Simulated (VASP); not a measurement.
Output of a VASP run:

OUTCAR:
```
 ion  position               nearest neighbor table
   1  0.000  0.000  0.500-   3 2.68   4 2.68   4 2.68   3 2.68   4 2.68   3 2.68   2 2.77   2 2.77
  LATTYP: Found a hexagonal cell.
 ALAT       =     3.9814009742
 C/A-ratio  =     1.3892338034
 Subroutine PRICEL returns:
 Original cell was already a primitive cell.
 Subroutine GETGRP returns: Found 24 space group operations
The static configuration has the point symmetry D_3d.
 The point group associated with its full space group is D_6h.
The dynamic configuration has the point symmetry D_3d.
The overall configuration has the point symmetry D_3d.
 Subroutine INISYM returns: Found 24 space group operations
 Subroutine IBZKPT returns following result:
 Found     30 irreducible k-points:

 Following reciprocal coordinates:
            Coordinates               Weight
  0.000000  0.000000  0.000000      1.000000
  0.125000 -0.000000  0.000000      6.000000
  0.250000 -0.000000  0.000000      6.000000
  0.375000 -0.000000  0.000000      6.000000
  0.500000 -0.000000  0.000000      3.000000
  0.125000  0.125000  0.000000      6.000000
  0.250000  0.125000  0.000000     12.000000
  0.375000  0.125000  0.000000     12.000000
  0.250000  0.250000  0.000000      6.000000
  0.375000  0.250000  0.000000      6.000000
  0.000000  0.000000  0.200000      2.000000
  0.125000 -0.000000  0.200000     12.000000
  0.250000 -0.000000  0.200000     12.000000
  0.375000 -0.000000  0.200000     12.000000
  0.500000 -0.000000  0.200000      6.000000
  0.125000  0.125000  0.200000     12.000000
  0.250000  0.125000  0.200000     24.000000
  0.375000  0.125000  0.200000     24.000000
  0.250000  0.250000  0.200000     12.000000
  0.375000  0.250000  0.200000     12.000000
  0.000000  0.000000  0.400000      2.000000
  0.125000 -0.000000  0.400000     12.000000
  0.250000 -0.000000  0.400000     12.000000
  0.375000 -0.000000  0.400000     12.000000
  0.500000 -0.000000  0.400000      6.000000
  0.125000  0.125000  0.400000     12.000000
  0.250000  0.125000  0.400000     24.000000
  0.375000  0.125000  0.400000     24.000000
  0.250000  0.250000  0.400000     12.000000
  0.375000  0.250000  0.400000     12.000000
   k-points           NKPTS =     30   k-points in BZ     NKDIM =     30   number of bands    NBANDS=     26
   number of dos      NEDOS =    301   number of ions     NIONS =      4
   total plane-waves  NPLWV =  37800
   dimension x,y,z NGX =    30 NGY =   30 NGZ =   42
   dimension x,y,z NGXF=    60 NGYF=   60 NGZF=   84
   ions per type =               2   2
   PREC   = accura    normal or accurate (medium, high low for compatibility)
   ISTART =      0    job   : 0-new  1-cont  2-samecut
   ICHARG =      2    charge: 1-file 2-atom 10-const
   ISPIN  =      2    spin polarized calculation?
   LNONCOLLINEAR =      F non collinear calculations
   LSORBIT =      F    spin-orbit coupling
   INIWAV =      1    electr: 0-lowe 1-rand  2-diag
   ENCUT  =  520.0 eV  38.22 Ry    6.18 a.u.   7.40  7.40 10.28*2*pi/ulx,y,z
   NELM   =    100;   NELMIN=  2; NELMDL= -5     # of ELM steps
   EDIFF  = 0.1E-05   stopping-criterion for ELM
   LREAL  =      F    real-space projection
   NLSPLINE    = F    spline interpolate recip. space projectors
   LMAXMIX     =    4 max onsite mixed and CHGCAR
   VOSKOWN=      0    Vosko Wilk Nusair interpolation
   EDIFFG = -.2E-01   stopping-criterion for IOM
   NSW    =     60    number of steps for IOM
   NBLOCK =      1;   KBLOCK =     60    inner block; outer block
   IBRION =      2    ionic relax: 0-MD 1-quasi-New 2-CG
   NFREE  =      1    steps in history (QN), initial steepest desc. (CG)
   ISIF   =      3    stress and relaxation
   ISYM   =      2    0-nonsym 1-usesym 2-fastsym
   TEIN   =    0.0    initial temperature
   TEBEG  =    0.0;   TEEND  =   0.0 temperature during run
   SMASS  =  -3.00    Nose mass-parameter (am)
   PSTRESS=    0.0 pullay stress
   NELECT =      36.0000    total number of electrons
...
```

**OSZICAR**
```
...
DAV:   5    -0.153913502365E+02    0.51622E-03   -0.20108E-03  3448   0.389E-01    0.626E-02
DAV:   6    -0.153913544438E+02   -0.42074E-05   -0.52578E-05  3198   0.538E-02    0.359E-02
DAV:   7    -0.153913511662E+02    0.32777E-05   -0.11214E-05  3308   0.208E-02    0.146E-02
DAV:   8    -0.153913518886E+02   -0.72240E-06   -0.17255E-06  2328   0.937E-03
   3 F= -.15391352E+02 E0= -.15391777E+02  d E =-.410639E-01  mag=     6.2408
       N       E                     dE             d eps       ncg     rms          rms(c)
DAV:   1    -0.153976136094E+02   -0.62624E-02   -0.67490E-02  3248   0.304E+00    0.756E-01
DAV:   2    -0.154000056415E+02   -0.23920E-02   -0.71563E-02  3306   0.306E+00    0.963E-01
DAV:   3    -0.153915896490E+02    0.84160E-02   -0.20397E-02  3294   0.169E+00    0.105E-01
DAV:   4    -0.153915388763E+02    0.50773E-04   -0.97807E-04  3218   0.149E-01    0.776E-02
DAV:   5    -0.153914691581E+02    0.69718E-04   -0.24492E-04  3428   0.142E-01    0.214E-02
DAV:   6    -0.153914704770E+02   -0.13189E-05   -0.61982E-06  3198   0.189E-02    0.132E-02
DAV:   7    -0.153914700263E+02    0.45066E-06   -0.14857E-06  2090   0.889E-03
   4 F= -.15391470E+02 E0= -.15391815E+02  d E =-.411821E-01  mag=     6.2261
       N       E                     dE             d eps       ncg     rms          rms(c)
DAV:   1    -0.153927044980E+02   -0.12340E-02   -0.13771E-02  3240   0.138E+00    0.342E-01
DAV:   2    -0.153931578707E+02   -0.45337E-03   -0.14750E-02  3306   0.139E+00    0.435E-01
DAV:   3    -0.153914652510E+02    0.16926E-02   -0.40950E-03  3294   0.756E-01    0.463E-02
DAV:   4    -0.153914594955E+02    0.57555E-05   -0.19702E-04  3216   0.677E-02    0.351E-02
DAV:   5    -0.153914478207E+02    0.11675E-04   -0.49765E-05  3420   0.638E-02    0.917E-03
DAV:   6    -0.153914472291E+02    0.59164E-06   -0.11852E-06  2046   0.819E-03
   5 F= -.15391447E+02 E0= -.15391833E+02  d E =-.411593E-01  mag=     6.2329
       N       E                     dE             d eps       ncg     rms          rms(c)
DAV:   1    -0.153942384866E+02   -0.27907E-02   -0.71685E-02  3218   0.199E+00    0.368E-01
DAV:   2    -0.153923857665E+02    0.18527E-02   -0.28152E-03  3448   0.508E-01    0.194E-01
DAV:   3    -0.153920740872E+02    0.31168E-03   -0.16386E-03  3314   0.422E-01    0.150E-01
DAV:   4    -0.153919011469E+02    0.17294E-03   -0.56713E-04  3398   0.253E-01    0.489E-02
DAV:   5    -0.153918997540E+02    0.13930E-05   -0.28235E-05  3182   0.454E-02    0.207E-02
DAV:   6    -0.153919007065E+02   -0.95255E-06   -0.58686E-06  3284   0.182E-02
   6 F= -.15391901E+02 E0= -.15392269E+02  d E =-.453477E-03  mag=     6.2363
       N       E                     dE             d eps       ncg     rms          rms(c)
DAV:   1    -0.153949951818E+02   -0.30954E-02   -0.91812E-02  3220   0.225E+00    0.418E-01
DAV:   2    -0.153926262908E+02    0.23689E-02   -0.35904E-03  3466   0.572E-01    0.220E-01
DAV:   3    -0.153922229388E+02    0.40335E-03   -0.20859E-03  3312   0.475E-01    0.170E-01
DAV:   4    -0.153920037882E+02    0.21915E-03   -0.72451E-04  3396   0.286E-01    0.561E-02
DAV:   5    -0.153920025533E+02    0.12349E-05   -0.36861E-05  3178   0.525E-02    0.241E-02
DAV:   6    -0.153920037327E+02   -0.11794E-05   -0.78439E-06  3442   0.211E-02    0.116E-02
DAV:   7    -0.153920054314E+02   -0.16988E-05   -0.24559E-06  2094   0.140E-02    0.477E-03
DAV:   8    -0.153920055554E+02   -0.12399E-06   -0.20385E-07  1566   0.477E-03
   7 F= -.15392006E+02 E0= -.15392330E+02  d E =-.558326E-03  mag=     6.2384
```

**OUTCAR**
```
------------------------ aborting loop because EDIFF is reached ----------------------------------------
  FORCE on cell =-STRESS in cart. coord.  units (eV):
  Direction    XX          YY          ZZ          XY          YZ          ZX
  --------------------------------------------------------------------------------------
  Total       -0.0357101     -0.0357101      0.0079334     -0.0000000     -0.0000000      0.0000000
  in kB       -0.7083712     -0.7083712      0.1573732     -0.0000000     -0.0000000      0.0000000
  external PRESSURE =      -0.4197897 kB  Pullay stress =       0.0000000 kB
  volume of cell :       80.77
      direct lattice vectors                 reciprocal lattice vectors
     2.040746523 -3.534676741 -0.000000000     0.245008380 -0.141455651 -0.000000000
     2.040746523  3.534676741  0.000000000     0.245008380  0.141455651 -0.000000000
     0.000000000  0.000000000  5.598508384     0.000000000 -0.000000000  0.178619006
 POSITION                                       TOTAL-FORCE (eV/Angst)
 -----------------------------------------------------------------------------------
      0.00000      0.00000      2.79925         0.000000      0.000000      0.000000
      0.00000      0.00000      0.00000         0.000000      0.000000      0.000000
      2.04075      1.17823      1.39963        -0.000000      0.000000     -0.000000
      2.04075     -1.17823      4.19888         0.000000     -0.000000      0.000000
 -----------------------------------------------------------------------------------
    total drift:                                0.000000      0.000000      0.000000
  FREE ENERGIE OF THE ION-ELECTRON SYSTEM (eV)
  ---------------------------------------------------
  free  energy   TOTEN  =       -15.3920055554 eV

  energy  without entropy=      -15.3929796829  energy(sigma->0) =      -15.39233026

 total charge

# of ion       s       p       d       tot
------------------------------------------
    1        0.287   6.232   5.117  11.635
    2        0.287   6.232   5.117  11.635
    3        1.146   1.304   0.049   2.498
    4        1.146   1.304   0.049   2.498
--------------------------------------------------
tot          2.864  15.071  10.331  28.267

 magnetization (x)

# of ion       s       p       d       tot
------------------------------------------
    1        0.031   0.026   3.091   3.147
    2        0.031   0.026   3.091   3.147
    3        0.005  -0.128   0.007  -0.116
    4        0.005  -0.128   0.007  -0.116
--------------------------------------------------
tot          0.072  -0.204   6.195   6.062

 reached required accuracy - stopping structural energy minimisation
```
(Selected blocks of OUTCAR.)

POSCAR:
```
MnSb
1
    1.9907004553    -3.4479944047     0.0000000000
    1.9907004553     3.4479944047     0.0000000000
    0.0000000000     0.0000000000     5.5310968183
Mn Sb
2 2
Direct
  0.0000000000   0.0000000000   0.5000000000
  0.0000000000   0.0000000000   0.0000000000
  0.3333330000   0.6666670000   0.2500000000
  0.6666670000   0.3333330000   0.7500000000
```

Problem. Write an INCAR and KPOINTS that could have produced this output.

Solution. This is not unique; one that fits is the input of the run itself, optB88-vdW, plane waves, VASP's PBE PAW potentials (set 64).

**INCAR**
```
SYSTEM=MnSb
PREC=Accurate; ENCUT=520; LREAL=.FALSE.
LASPH=.TRUE.
EDIFF=1E-6; NELM=100; ALGO=Normal
LMAXMIX=4
ISMEAR=1; SIGMA=0.1
GGA=BO; LUSE_VDW=.TRUE.; AGGAC=0.0
PARAM1=0.1833333333; PARAM2=0.22
MAGMOM=2*3.6 2*0.0
ISPIN=2
IBRION=2; NSW=60; ISIF=3
EDIFFG=-0.02
LWAVE=.FALSE.; LCHARG=.FALSE.; LORBIT=10
```

KPOINTS:
```
Automatic mesh
0
Gamma
8 8 5
0 0 0
```

POTCAR, in this order: Mn_pv Sb (PBE.64 set). Program: vasp_std.

Energy and stress use the plane-wave basis of the starting cell. The moments were started parallel, and other spin orders were not tried in this run.

The compound is MnSb in the NiAs type structure. This run relaxes it. Symmetry was kept, so distortions that lower it aren't found. The start is the result of an earlier pass.
